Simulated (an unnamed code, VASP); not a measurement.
**Cross-check of Au (Au wire along [110], 19 atoms a period) between VASP and the unnamed code**

Aim: how closely do two programs agree when they are given the same cell, functional and k mesh? Of the first pair: The structure shown is the start of the unnamed-code relaxation below; VASP solves that cell, so the two are compared at the walk's first step.

Program: the unnamed code. Level of theory: plane waves, with VASP 6.6.1 beside it; PBE. Results are calculated unless marked as measured.

### Step 1. The starting structure

The cell holds 19 atoms: 19 Au. Its edges and angles: a = 15.120 Å, b = 18.566 Å, c = 2.942 Å, α = 90.0°, β = 90.0°, γ = 90.0°. Vacuum lies along a and b. The structure's axis is c.

### Step 2. The unnamed code: relaxation, PBE

The unnamed code runs on its PAW soft_1 files.

The two programs are compared at the cell with which this relaxation starts, whose forces are those of its first step.

Contents of input.yaml:

```yaml
crystal:
  lattice:
    - [15.12, 0.0, 0.0]
    - [0.0, 18.566, 0.0]
    - [0.0, 0.0, 2.9415642097]
  atoms:
    - { symbol: Au, position: [0.224867725, 0.658445149, 0.0] }
    - { symbol: Au, position: [0.224867725, 0.500006917, 0.0] }
    - { symbol: Au, position: [0.5, 0.658445149, 0.0] }
    - { symbol: Au, position: [0.5, 0.500006917, 0.0] }
    - { symbol: Au, position: [0.5, 0.81688338, 0.0] }
    - { symbol: Au, position: [0.775132275, 0.658445149, 0.0] }
    - { symbol: Au, position: [0.775132275, 0.500006917, 0.0] }
    - { symbol: Au, position: [0.362433862, 0.262349569, 0.5] }
    - { symbol: Au, position: [0.362433862, 0.420787801, 0.5] }
    - { symbol: Au, position: [0.362433862, 0.579226033, 0.5] }
    - { symbol: Au, position: [0.362433862, 0.737664264, 0.5] }
    - { symbol: Au, position: [0.637566138, 0.262349569, 0.5] }
    - { symbol: Au, position: [0.637566138, 0.420787801, 0.5] }
    - { symbol: Au, position: [0.637566138, 0.579226033, 0.5] }
    - { symbol: Au, position: [0.637566138, 0.737664264, 0.5] }
    - { symbol: Au, position: [0.224867725, 0.341568685, 0.0] }
    - { symbol: Au, position: [0.5, 0.341568685, 0.0] }
    - { symbol: Au, position: [0.5, 0.183130454, 0.0] }
    - { symbol: Au, position: [0.775132275, 0.341568685, 0.0] }
kpoints:
  mp_grid: { grid: [1, 1, 28] }
scf:
  occupations: { method: fermi_dirac, width: 0.05 }
hamiltonian:
  xc: pbe
  pseudopotentials: { kind: paw, paw: { folder: soft_1 } }
relax:
  cell: { fix: [a, b, alpha, beta, gamma] }
  max_steps: 45
  f_tol: 0.03
```

Run with:

```console
dft run input.yaml --threads 4 --pin off --max-ram 16384MiB --backend cpu --events-out ev --progress --plain --runs-dir out
```

Numbers of over 12 decimals in the logs are rounded to 6 here.

The program printed:

```text
Engine: dft, aarch64-unknown-linux-gnu
Pseudopotentials: kind: paw
Pseudopotential: Au, paw, valence charge 19, recommended cutoff 420 eV (normal), soft_1/Au.paw
Functional definition: PBE
  parameter kappa = 0.804
  parameter beta = 0.066725
  exchange = pbe_x(kappa = kappa, mu = beta*pi^2/3)
  correlation = pbe_c(beta = beta)
Crystal: 19 atoms, lattice volume = 825.750 Å³
Basis set: ecut = 420 eV, 16041 PW (Γ), exchange–correlation on 216×250×40 points (8 copies of the dense FFT grid, shifted against one another)
Bands: 217, of which v1, the nominal top of the filled ones, is band 181 counted from 1 (180 counted from 0)
Symmetry: 8 space group operations
Space group: Pmmm (ITA 47), of the structure as read, at distance tolerance 9.4e-5 Å
k-points: 15 of 28
Non-local potential: Au, projectors of the file, l = 0: 3, l = 1: 2, l = 2: 2, l = 3: 1
PAW form: soft (Blöchl's): semilocal exchange-correlation on the pseudo side does not see the compensation charge
PAW one-centre angular grid: Au, 590 points (default); XC on 64 Gauss nodes
Initial density: superposition of atomic densities (neutral atoms: chi_scale 0, normalization atom)
Initial wavefunctions: pseudopotential atomic-orbital guess
Functional: x = pbe(κ = 0.804, μ = 0.219515), c = pbe(β = 0.066725)
SCF iter   1: F=—  HF=-249870.440074 eV  |F-HF|=—  |Δ(HF+E_count)|=         —  Δρ=3.81e-2  dr2=1.51e1  ethr=3.10e-3  ⟨swp⟩=6.4  Hψ=12392  notcnv=0  defer=110
preconditioner: auto → LDOS  [metal: Δε(μ)=0.034 eV  Ē_g=7.706 eV  σ=0.050 eV  W_gap=0.17  n_scr=170 (ndim 8)  ℏωp=18.7 eV  f_vac=0.516  D(μ)=7.16/eV (n_scr^D=32)  β→1.0]
SCF iter   2: F=—  HF=-249870.741225 eV  |F-HF|=—  |Δ(HF+E_count)|=   3.01e-1  Δρ=4.01e-2  dr2=1.36e1  ethr=3.10e-3  ⟨swp⟩=3.0  Hψ=7766  notcnv=0  defer=379
SCF iter   3: F=—  HF=-249866.502910 eV  |F-HF|=—  |Δ(HF+E_count)|=    4.24e0  Δρ=3.17e-3  dr2=1.43e-1  ethr=3.10e-3  ⟨swp⟩=2.2  Hψ=5761  notcnv=0  defer=383
SCF iter   4: F=—  HF=-249866.487911 eV  |F-HF|=—  |Δ(HF+E_count)|=   1.50e-2  Δρ=1.36e-3  dr2=5.19e-2  ethr=3.97e-5  ⟨swp⟩=2.9  Hψ=6429  notcnv=0  defer=378
SCF iter   5: F=—  HF=-249866.479294 eV  |F-HF|=—  |Δ(HF+E_count)|=   8.62e-3  Δρ=4.37e-4  dr2=2.42e-3  ethr=1.44e-5  ⟨swp⟩=2.0  Hψ=4522  notcnv=0  defer=378
SCF iter   6: F=—  HF=-249866.479666 eV  |F-HF|=—  |Δ(HF+E_count)|=   3.72e-4  Δρ=1.16e-4  dr2=2.21e-4  ethr=6.70e-7  ⟨swp⟩=2.1  Hψ=4457  notcnv=0  defer=378
SCF iter   7: F=—  HF=-249866.479626 eV  |F-HF|=—  |Δ(HF+E_count)|=   3.99e-5  Δρ=3.89e-5  dr2=1.44e-5  ethr=6.11e-8  ⟨swp⟩=2.1  Hψ=4452  notcnv=0  defer=378
SCF iter   8: F=—  HF=-249866.479092 eV  |F-HF|=—  |Δ(HF+E_count)|=   5.34e-4  Δρ=1.48e-5  dr2=1.84e-6  ethr=3.98e-9  ⟨swp⟩=2.9  Hψ=5745  notcnv=0  defer=378
SCF iter   9: F=—  HF=-249866.479094 eV  |F-HF|=—  |Δ(HF+E_count)|=   1.16e-6  Δρ=4.30e-6  dr2=3.35e-7  ethr=5.11e-10  ⟨swp⟩=2.0  Hψ=4458  notcnv=0  defer=378
SCF iter  10: F=-249866.479093 eV  HF=-249866.479093 eV  |F-HF|=3.32e-9  |Δ(HF+E_count)|=   2.30e-8  Δρ=1.45e-6  dr2=2.28e-8  ethr=2.77e-11  ⟨swp⟩=5.0  Hψ=11777  notcnv=0
SCF 1 converged in 10 iterations: F = -249866.479093 eV  dr2 = 2.28e-8
  greatest PAW one-centre occupation: 1.000 electrons in one spin orbital (limit 2), on the Au atom at site 3 (counted from 0), in its partial waves of l = 0
relax step   1: F+E_penalty+E_count = -249866.47909348 eV  Δ(F+E_penalty+E_count) = +0.000e0 eV  max|allowed force component| = 5.647e-1 eV/Å  Δτ_max = 0.0000 Å  P = -2.159 GPa  Ω = 825.750 Å³  fix = [a, b, alpha, beta, gamma]  reactions: a -1.484, b -1.645 GPa  (10 SCF iters, dr2 threshold 1.00e-7 eV, accepted)
[...]
relax step   4: F+E_penalty+E_count = -249867.09078923 eV  Δ(F+E_penalty+E_count) = -2.434e-2 eV  max|allowed force component| = 4.970e-2 eV/Å  Δτ_max = 0.1007 Å  P = -0.221 GPa  Ω = 791.098 Å³  energy of the carried Pulay correction = +4.912e-3 eV  fix = [a, b, alpha, beta, gamma]  reactions: a -0.139, b -0.119 GPa  (7 SCF iters, dr2 threshold 5.39e-7 eV, accepted)
[...]
relax step   5: F+E_penalty+E_count = -249867.09763182 eV  Δ(F+E_penalty+E_count) = -6.843e-3 eV  max|allowed force component| = 6.674e-3 eV/Å  Δτ_max = 0.0208 Å  P = -0.012 GPa  Ω = 788.289 Å³  energy of the carried Pulay correction = +5.326e-3 eV  fix = [a, b, alpha, beta, gamma]  reactions: a +0.016, b -0.032 GPa  (6 SCF iters, dr2 threshold 4.07e-7 eV, accepted)
[...]
relax step   6: F+E_penalty+E_count = -249867.09215385 eV  Δ(F+E_penalty+E_count) = +5.478e-3 eV  max|allowed force component| = 6.645e-3 eV/Å  Δτ_max = 0.0000 Å  P = -0.012 GPa  Ω = 788.289 Å³  fix = [a, b, alpha, beta, gamma]  reactions: a +0.016, b -0.032 GPa  stress off target by 2.12e-2 GPa on what of the cell is left free  SCF on the basis re-selected at this cell (its energy is not comparable with the rows above)  (7 SCF iters)
basis re-selected at this cell: Δ(F+E_penalty+E_count) = +5.478e-3 eV, ΔP = -0.000 GPa vs the last step (what re-selecting the basis moved, of the pressure what is left beyond the Pulay correction that the steps carried, after the strain that the cell walked since its last selection, with what the two solves' SCF thresholds leave and, on support functions, any second-order correction that the steps lacked; it is no m [...]
SCF converged after 7 iterations
Free energy (F): -249867.092154 eV
Harris-Foulkes:  -249867.092154 eV  (|F-HF|=5.82e-11)
Internal energy: -249867.028600 eV  (E = F + TS)
E sigma→0 (E₀):  -249867.060377 eV
Entropy (-TS):   -0.063554 eV (-3.345 meV/atom)
Fermi energy:    5.363735 eV
--- Per-component energies (eV) ---
  E_band       = -9259.356352
  E_kinetic    = 10976.360210
  E_local      = -258043.811943  (includes V_loc(G=0)·N_el)
  E_nonlocal   = 1865.589229
  E_hartree    = 124215.279675
  E_xc         = -4077.457778
  E_vxc        = -4948.566182  (∫ρ·V_xc dr)
  E_paw        = -184906.514604  (= ΣΔE_a)
  E_vpaw       = -7539.516863  (= ΣTr[D̂ρ^β])
  E_aug_tail   = 0.031232  (compensation charges beyond the density's cutoff)
  E_ewald      = 60103.495379
  E_smearing   = -0.063554  (= −TS)
  E_closure    = 0.000000  (closes the sum)
  Σ components = -249867.092154   (vs F -249867.092154, Δ=0.00e0)
--- Forces (eV/Å), atoms counted from 1 ---
  atom   1  Au    -0.00210328    -0.00664533    -0.00000000
  atom   2  Au    -0.00103377     0.00000000    -0.00000000
  atom   3  Au    -0.00000000     0.00165825    -0.00000000
  atom   4  Au     0.00000000    -0.00000000     0.00000000
  atom   5  Au    -0.00000000    -0.00490350     0.00000000
  atom   6  Au     0.00210328    -0.00664533     0.00000000
  atom   7  Au     0.00103377    -0.00000000     0.00000000
  atom   8  Au     0.00634282    -0.00374346     0.00000000
  atom   9  Au     0.00174177     0.00130143     0.00000000
  atom  10  Au     0.00174177    -0.00130143     0.00000000
  atom  11  Au     0.00634282     0.00374346     0.00000000
  atom  12  Au    -0.00634282    -0.00374346    -0.00000000
  atom  13  Au    -0.00174177     0.00130143    -0.00000000
  atom  14  Au    -0.00174177    -0.00130143    -0.00000000
  atom  15  Au    -0.00634282     0.00374346    -0.00000000
  atom  16  Au    -0.00210328     0.00664533    -0.00000000
  atom  17  Au     0.00000000    -0.00165825     0.00000000
  atom  18  Au     0.00000000     0.00490350    -0.00000000
  atom  19  Au     0.00210328     0.00664533     0.00000000
  max |Σ_I F_I| component: 1.73e-18 eV/Å
--- Stress (GPa, compression-positive) ---
        0.016491       0.000000      -0.000000
        0.000000      -0.031513      -0.000000
       -0.000000      -0.000000      -0.021184
  P = ⅓ Tr σ = -0.0121 GPa (-0.121 kbar)
--- Relaxed structure (5 steps of the walk, 5 accepted, 1 SCFs on fresh bases) ---
  F+E_penalty+E_count = -249867.09215385 eV   max|allowed force component| = 6.645e-3 eV/Å   (the final SCF, on the basis selected at the relaxed cell)
  cell:  # Å, volume = 788.2888 Å³
    - [15.12, 0, 0]
    - [0, 18.566, 0]
    - [0, 0, 2.808117]
  atoms:
    - { symbol: Au, position: [0.226908, 0.657245, -5.822572273443138e-19] }
    - { symbol: Au, position: [0.215700, 0.500000, 2.6159804457350577e-18] }
    - { symbol: Au, position: [0.500000, 0.653764, 0] }
    - { symbol: Au, position: [0.500000, 0.500000, 0] }
    - { symbol: Au, position: [0.500000, 0.804818, 0] }
    - { symbol: Au, position: [0.773092, 0.657245, 5.822572273443149e-19] }
    - { symbol: Au, position: [0.784300, 0.500000, -2.615980445735058e-18] }
    - { symbol: Au, position: [0.353742, 0.256271, 0.5] }
    - { symbol: Au, position: [0.359155, 0.422306, 0.5] }
    - { symbol: Au, position: [0.359155, 0.577694, 0.5] }
    - { symbol: Au, position: [0.353742, 0.743729, 0.5] }
    - { symbol: Au, position: [0.646258, 0.256271, 0.5] }
    - { symbol: Au, position: [0.640845, 0.422306, 0.5] }
    - { symbol: Au, position: [0.640845, 0.577694, 0.5] }
    - { symbol: Au, position: [0.646258, 0.743729, 0.5] }
    - { symbol: Au, position: [0.226908, 0.342755, -5.822572273443152e-19] }
    - { symbol: Au, position: [0.500000, 0.346236, 0] }
    - { symbol: Au, position: [0.500000, 0.195182, 0] }
    - { symbol: Au, position: [0.773092, 0.342755, 5.822572273443138e-19] }
```

Run time: 6.7 min. Hardware: 4 threads of Arm Neoverse V1, shared host; peak memory 4 GiB.

[end of part 1 of 2]

[Lines on the potential files, build, host, timing and source positions are cut from VASP's logs without a mark.]

[Logs are printed without paths, hosts, clocks, repeated set-up lines and the standing remarks that a program may print on its own settings, such as how far it seeks lower states.]

[Hosts, paths, dates, database ids (printed as entryN), source tags and the programs' standing remarks are cut or masked in the printed files.]

[VASP runs that did not converge can be left out without a line of their own.]
